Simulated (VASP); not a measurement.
Method: PBE GGA, VASP's PBE PAW potentials (set 64) (plane waves; VASP).

VASP input:

### INCAR
```
# general
SYSTEM =Dy
PREC   =Accurate
ENCUT  =300
LREAL  =.FALSE.
LASPH  =.TRUE.

# electronic loop
EDIFF  =1E-6
NELM   =100
ALGO   =Normal
LMAXMIX=6

# smearing
ISMEAR =0
SIGMA  =0.1

# functional
GGA    =PE

# spin
ISPIN  =2

# ions
ISIF   =2

# output
LWAVE  =.FALSE.
LCHARG =.FALSE.
LORBIT =11
```

**KPOINTS**
```
Automatic mesh
0
Gamma
9 9 5
0 0 0
```

POSCAR:
```
Dy
3.5071540
  1.0000000000   0.0000000000   0.0000000000
 -0.5000002851   0.8660255580   0.0000000000
  0.0000000000   0.0000000000   1.5317285754
Dy
2
Direct
  0.3333330000   0.6666670000   0.2500000000
  0.6666670000   0.3333330000   0.7500000000
```

POTCAR, in this order: Dy (PBE.64 set). Program: vasp_std. The INCAR's line for the spin-polarised start is left out here.

Output

**OSZICAR**
```
       N       E                     dE             d eps       ncg     rms          rms(c)
DAV:   1     0.228394306352E+03    0.22839E+03   -0.10956E+04  5381   0.271E+03
DAV:   2     0.245938332189E+02   -0.20380E+03   -0.18972E+03  4933   0.292E+02
DAV:   3    -0.753717061863E+01   -0.32131E+02   -0.30393E+02  5508   0.108E+02
DAV:   4    -0.140444974383E+02   -0.65073E+01   -0.63765E+01  8215   0.406E+01
DAV:   5    -0.143682018740E+02   -0.32370E+00   -0.32239E+00  6560   0.109E+01    0.368E+01
DAV:   6    -0.422110616064E+02   -0.27843E+02   -0.14995E+02  4476   0.202E+02    0.209E+02
DAV:   7    -0.295644651270E+02    0.12647E+02   -0.67262E+00  5517   0.236E+01    0.170E+02
DAV:   8    -0.148449871662E+02    0.14719E+02   -0.41355E+01  4968   0.424E+01    0.604E+01
DAV:   9    -0.161251506574E+02   -0.12802E+01   -0.43328E+00  7289   0.164E+01    0.844E+01
DAV:  10    -0.204716705455E+02   -0.43465E+01   -0.41343E+00  5279   0.307E+01    0.653E+01
DAV:  11    -0.188289449726E+02    0.16427E+01   -0.53199E-01  6719   0.146E+01    0.610E+01
DAV:  12    -0.157664018510E+02    0.30625E+01   -0.17005E+00  5263   0.268E+01    0.386E+01
DAV:  13    -0.151586338049E+02    0.60777E+00   -0.10181E+00  6471   0.140E+01    0.238E+01
DAV:  14    -0.152406388052E+02   -0.82005E-01   -0.14380E-01  6582   0.332E+00    0.214E+01
DAV:  15    -0.152257552605E+02    0.14884E-01   -0.21820E-02  6601   0.878E-01    0.215E+01
DAV:  16    -0.152206035767E+02    0.51517E-02   -0.88333E-04  6916   0.388E-01    0.219E+01
DAV:  17    -0.152485751119E+02   -0.27972E-01   -0.34997E-02  5933   0.221E+00    0.189E+01
DAV:  18    -0.152573995528E+02   -0.88244E-02   -0.67971E-03  5602   0.165E+00    0.191E+01
DAV:  19    -0.152478465684E+02    0.95530E-02   -0.20391E-03  5008   0.412E-01    0.191E+01
DAV:  20    -0.152322252593E+02    0.15621E-01   -0.14933E-02  6100   0.170E+00    0.191E+01
DAV:  21    -0.152574985706E+02   -0.25273E-01   -0.19053E-02  6343   0.279E+00    0.170E+01
DAV:  22    -0.153118434916E+02   -0.54345E-01   -0.11466E-02  6376   0.265E+00    0.159E+01
DAV:  23    -0.153053752144E+02    0.64683E-02   -0.11809E-02  6384   0.220E+00    0.183E+01
DAV:  24    -0.153877177854E+02   -0.82343E-01   -0.81155E-02  6234   0.778E+00    0.133E+01
DAV:  25    -0.154389246911E+02   -0.51207E-01   -0.51395E-02  6339   0.237E+00    0.142E+01
DAV:  26    -0.154352766104E+02    0.36481E-02   -0.96321E-03  6735   0.646E-01    0.138E+01
DAV:  27    -0.154377077239E+02   -0.24311E-02   -0.81404E-04  6577   0.346E-01    0.139E+01
DAV:  28    -0.154952135775E+02   -0.57506E-01   -0.42177E-02  6165   0.272E+00    0.160E+01
DAV:  29    -0.155514201105E+02   -0.56207E-01   -0.18087E-01  6414   0.415E+00    0.172E+01
DAV:  30    -0.155217858213E+02    0.29634E-01   -0.34570E-02  6026   0.205E+00    0.122E+01
DAV:  31    -0.155016464118E+02    0.20139E-01   -0.12496E-02  6289   0.130E+00    0.100E+01
DAV:  32    -0.154974682063E+02    0.41782E-02   -0.43595E-03  7135   0.607E-01    0.893E+00
DAV:  33    -0.154871869789E+02    0.10281E-01   -0.47649E-03  6382   0.104E+00    0.809E+00
DAV:  34    -0.154832267515E+02    0.39602E-02   -0.34461E-03  6699   0.119E+00    0.599E+00
DAV:  35    -0.154759526984E+02    0.72741E-02   -0.69061E-03  6047   0.163E+00    0.329E+00
DAV:  36    -0.154763359604E+02   -0.38326E-03   -0.24495E-03  6531   0.769E-01    0.258E+00
DAV:  37    -0.154765940780E+02   -0.25812E-03   -0.92053E-04  6878   0.341E-01    0.234E+00
DAV:  38    -0.154772607585E+02   -0.66668E-03   -0.26896E-04  6230   0.229E-01    0.237E+00
DAV:  39    -0.154775766958E+02   -0.31594E-03   -0.12686E-04  6893   0.149E-01    0.246E+00
DAV:  40    -0.154783471278E+02   -0.77043E-03   -0.47629E-04  5760   0.443E-01    0.239E+00
DAV:  41    -0.154789266912E+02   -0.57956E-03   -0.26828E-04  7206   0.364E-01    0.226E+00
DAV:  42    -0.154791906758E+02   -0.26398E-03   -0.16855E-04  7412   0.178E-01    0.219E+00
DAV:  43    -0.154792724665E+02   -0.81791E-04   -0.69088E-05  6661   0.641E-02    0.214E+00
DAV:  44    -0.154794240196E+02   -0.15155E-03   -0.79573E-05  5752   0.101E-01    0.193E+00
DAV:  45    -0.154797033110E+02   -0.27929E-03   -0.13304E-04  5629   0.218E-01    0.155E+00
DAV:  46    -0.154798338432E+02   -0.13053E-03   -0.50663E-05  6910   0.730E-02    0.130E+00
DAV:  47    -0.154799276275E+02   -0.93784E-04   -0.58659E-05  6089   0.123E-01    0.107E+00
DAV:  48    -0.154799957889E+02   -0.68161E-04   -0.97181E-05  6353   0.132E-01    0.796E-01
DAV:  49    -0.154800126459E+02   -0.16857E-04   -0.67020E-05  6475   0.125E-01    0.529E-01
DAV:  50    -0.154800507407E+02   -0.38095E-04   -0.22553E-05  5644   0.486E-02    0.428E-01
DAV:  51    -0.154800870988E+02   -0.36358E-04   -0.19146E-05  5787   0.779E-02    0.362E-01
DAV:  52    -0.154800851851E+02    0.19137E-05   -0.74739E-06  4764   0.331E-02    0.244E-01
DAV:  53    -0.154800905421E+02   -0.53569E-05   -0.15011E-05  5102   0.341E-02    0.108E-01
DAV:  54    -0.154800974548E+02   -0.69128E-05   -0.40828E-06  5000   0.209E-02    0.471E-02
DAV:  55    -0.154800990988E+02   -0.16440E-05   -0.10673E-06  2526   0.184E-02    0.436E-02
DAV:  56    -0.154800998595E+02   -0.76069E-06   -0.87981E-07  2729   0.867E-03
   1 F= -.15480100E+02 E0= -.15448303E+02  d E =-.635939E-01  mag=     9.5472
```

**OUTCAR**
```
------------------------ aborting loop because EDIFF is reached ----------------------------------------
  FORCE on cell =-STRESS in cart. coord.  units (eV):
  Direction    XX          YY          ZZ          XY          YZ          ZX
  --------------------------------------------------------------------------------------
  Total        1.2891544      1.2891549      2.7070873     -0.0000004      0.0000000     -0.0000000
  in kB       36.0942898     36.0943026     75.7941705     -0.0000119      0.0000000     -0.0000000
  external PRESSURE =      49.3275876 kB  Pullay stress =       0.0000000 kB
  volume of cell :       57.22
      direct lattice vectors                 reciprocal lattice vectors
     3.507154000  0.000000000  0.000000000     0.285131477  0.164620800  0.000000000
    -1.753578000  3.037285000  0.000000000     0.000000000  0.329241411  0.000000000
     0.000000000  0.000000000  5.372008000     0.000000000  0.000000000  0.186150132
 POSITION                                       TOTAL-FORCE (eV/Angst)
 -----------------------------------------------------------------------------------
     -0.00000      2.02486      1.34300        -0.000000      0.000000      0.000000
      1.75358      1.01243      4.02901         0.000000     -0.000000      0.000000
 -----------------------------------------------------------------------------------
    total drift:                               -0.001491      0.001192     -0.000013
  FREE ENERGIE OF THE ION-ELECTRON SYSTEM (eV)
  ---------------------------------------------------
  free  energy   TOTEN  =       -15.4800998595 eV

  energy  without entropy=      -15.4165059604  energy(sigma->0) =      -15.44830291

 total charge

# of ion       s       p       d       f       tot
--------------------------------------------------
    1        2.175   5.787   0.587   9.261  17.811
    2        2.175   5.787   0.587   9.261  17.811
--------------------------------------------------
tot          4.350  11.574   1.175  18.522  35.621

 magnetization (x)

# of ion       s       p       d       f       tot
--------------------------------------------------
    1        0.010  -0.042   0.071   4.593   4.633
    2        0.010  -0.042   0.071   4.593   4.633
--------------------------------------------------
tot          0.021  -0.084   0.142   9.186   9.265
```
(Selected blocks of OUTCAR.)

OUTCAR:
```
 val. band max:        3.1791343833   @ k =   0.4444   0.0000   0.2000

 cond. band min:       3.1832576323   @ k =   0.2222   0.0000   0.2000


 Fermi energy:         3.1810622197

 spin component 1

 k-point     1 :       0.0000    0.0000    0.0000
  band No.  band energies     occupation
      1     -43.8484      1.00000
      2     -43.7369      1.00000
      3     -20.3214      1.00000
      4     -19.3429      1.00000
      5     -19.3429      1.00000
      6     -19.2686      1.00000
      7     -19.1715      1.00000
      8     -19.1715      1.00000
      9      -2.0117      1.00000
     10      -0.5362      1.00000
     11      -0.5362      1.00000
     12      -0.4569      1.00000
     13      -0.4569      1.00000
     14      -0.3150      1.00000
     15      -0.3150      1.00000
     16      -0.2838      1.00000
     17      -0.2838      1.00000
     18      -0.1500      1.00000
     19      -0.1413      1.00000
     20       0.2371      1.00000
     21       0.3757      1.00000
     22       0.4359      1.00000
     23       0.4608      1.00000
     24       1.0418      1.00000
     25       5.1077      0.00000
     26       5.2232      0.00000
     27       5.2232      0.00000
     28       5.8933      0.00000
     29       6.0992      0.00000

 k-point     2 :       0.1111    0.0000    0.0000
  band No.  band energies     occupation
      1     -43.8404      1.00000
      2     -43.7348      1.00000
      3     -20.2856      1.00000
      4     -19.4143      1.00000
      5     -19.3683      1.00000
      6     -19.2884      1.00000
      7     -19.2473      1.00000
      8     -19.1789      1.00000
      9      -1.6885      1.00000
     10      -0.5507      1.00000
     11      -0.5383      1.00000
     12      -0.4667      1.00000
     13      -0.4576      1.00000
     14      -0.3207      1.00000
     15      -0.3078      1.00000
     16      -0.2839      1.00000
     17      -0.2784      1.00000
...
```

At this cut-off the stress carries a Pulay error, which pulls relaxed volumes low. The run starts ferromagnetic, with 5 μB on each atom. It treats the 4f electrons as valence, without a Hubbard U or spin–orbit coupling. Plain PBE then leaves partly filled minority-spin 4f bands at the Fermi level, whereas the 4f shell of real Dy is localised. The stress and bands suffer from this, and the moment is spin only, without the large orbital part.

The structure comes from a computed database's Dy entry; how it stands against other phases isn't given here. The cell was not relaxed at this level: it is the database cell compressed evenly to a 5.9 % smaller volume, which adds to the pressure.
